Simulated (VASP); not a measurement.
A run of VASP 6.6.1:

INCAR

```
PREC = Accurate
ENCUT = 520
EDIFF = 1E-6
ISMEAR = 0
SIGMA = 0.02
LREAL = F
LASPH = T
NELM = 60
ALGO = Normal
ISIF = 2
LWAVE = F
LCHARG = F
LDIPOL = T
IDIPOL = 3
DIPOL = 0.5 0.5 0.500
GGA = PE
IVDW = 12
NBANDS = 12
```

KPOINTS

```
regular mesh
0
Gamma
  9 9 1
```

File POSCAR:

```
SbAs
1.0
    3.8235740955      0.0000000000      0.0000000000
   -1.9117870477      3.3113122999      0.0000000000
    0.0000000000      0.0000000000     28.0000000000
As Sb
1 1
Direct
    0.3333333333      0.6666666667      0.5271335767
    0.6666666667      0.3333333333      0.4728664233
```

Potentials or basis: VASP PAW PBE potentials, release 64 (As, Sb).

Run with:

```bash
$ cat potpaw_PBE.64/As/POTCAR potpaw_PBE.64/Sb/POTCAR > POTCAR
$ mpirun -np 1 vasp_std > vasp.out
```

Hardware: 1 thread of Intel(R) Xeon(R) Platinum 8488C (Sapphire Rapids), on a shared host.

Problem. How long does it take, and how much memory?

Solution. Run time: 120 s on 1 thread of Intel(R) Xeon(R) Platinum 8488C (Sapphire Rapids) (shared host), peak memory 0.44 GiB. Counts: scf iterations 22, k points 12.
